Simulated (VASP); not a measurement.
The system is Ga2SnO.

```
Ga Sn O
1.0
     3.46186    0.00000    0.00000
    -1.73093    2.99806    0.00000
     0.00000    0.00000    6.21723
Ga Sn O
2 1 1
Direct
  0.66667 0.33333 0.76293
  0.33333 0.66667 0.23707
  0.00000 0.00000 0.00000
  0.00000 0.00000 0.50000
```

The cell was built by a generator and needn't be a form met in nature.

- Program: VASP 6.6.1
- Task: relaxation of cell and atoms
- Functional: PBE
- Potentials or basis: VASP PAW PBE potentials, release 64 (Ga_d, Sn_d, O)
- Cutoff: 520 eV
- k mesh: 5 × 5 × 3
- Occupations: gaussian, width 0.15 eV
- Spin: no spin polarisation

At the start: pressure 21.8 GPa; volume 16.13 Å³/atom.

Task: Where does the relaxation end?

Result: Over 16 steps the energy falls by 817.0 meV/atom and the volume is 17.51 Å³/atom (+8.6 %); space group P-3m1 (No. 164, to 0.05 Å).

The path:
| step | energy change (eV) | largest force (eV/Å) | pressure (GPa) | volume (Å³) |
| --- | --- | --- | --- | --- |
| 1 | 0.0000 | 5.1228 | 21.79 | 64.53 |
| 2 | -1.9258 | 1.3911 | -7.55 | 87.26 |
| 3 | -1.9678 | 1.7800 | -5.47 | 83.22 |
| 4 | -2.4914 | 1.2528 | -3.72 | 78.19 |
| 5 | -2.9087 | 0.0442 | 2.69 | 70.24 |
| 6 | -3.0453 | 0.6504 | 1.03 | 71.63 |
| 7 | -3.0463 | 0.7029 | 0.66 | 71.75 |
| 8 | -3.1140 | 0.2198 | -0.93 | 72.79 |
| 9 | -3.1262 | 0.0122 | -1.37 | 73.26 |
| 10 | -3.1273 | 0.0918 | -2.09 | 73.42 |
| 11 | -3.1568 | 0.3560 | 0.57 | 70.44 |
| 12 | -3.1568 | 0.2686 | -0.62 | 70.56 |
| 13 | -3.1569 | 0.3494 | 0.80 | 70.50 |
| 14 | -3.1979 | 0.4540 | 0.87 | 70.01 |
| 15 | -3.2350 | 0.5147 | 0.53 | 69.20 |
| 16 | -3.2679 | 0.0310 | 0.21 | 70.06 |

Final structure:
```
Ga Sn O
1.0
     3.18814    0.00000    0.00000
    -1.59407    2.76101    0.00000
     0.00000    0.00000    7.95872
Ga Sn O
2 1 1
Direct
  0.66667 0.33333 0.67701
  0.33333 0.66667 0.32299
  0.00000 0.00000 0.00000
  0.00000 0.00000 0.50000
```

Caveat: the k mesh is coarse (spacing up to 0.42 Å⁻¹), so the values aren't converged; the relaxation stopped at a loose force limit of 0.08 eV/Å, so its end isn't a converged minimum.

The PBE cell relaxation behind this (4 atoms in its input) took 2.4 min of wall time on one MPI rank of Intel Xeon Platinum 8259CL (Skylake/Cascade Lake). The command was `mpirun -np 1 vasp_std > vasp.out`. The host was shared with other jobs, which can slow a run.
